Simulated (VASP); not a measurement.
PbTe (rock salt): the PBEsol gap over mesh and path against the volume, with the cell scaled uniformly; PBEsol's own equilibrium is at 33.406 Å³/atom. VASP (PAW), 400 eV cut-off, 8×8×8 Γ-centred mesh, Gaussian smearing of 0.050 eV, potentials Te Pb_d, without spin–orbit coupling, which would lower the gap of PbTe strongly.  Fit the value as a straight line in ln V.

| V (Å³/atom) | PBEsol gap over mesh and path (eV) |
|---|---|
| 30.4 | 0.412 |
| 31.402 | 0.500 |
| 32.404 | 0.578 |
| 33.406 | 0.648 |
| 34.408 | 0.710 |
| 35.41 | 0.764 |

Fit the rows as the text says and predict the value at 29.397.

The slope against ln V is 2.31 eV, the volume deformation potential of this gap. The line misses the rows by up to 0.010 and gives 0.345 at 29.397. The run gave 0.315, -0.030 from the line.

Left out are failed runs and those whose mesh is unfit for this quantity.

The compound is PbTe in the rock salt structure.
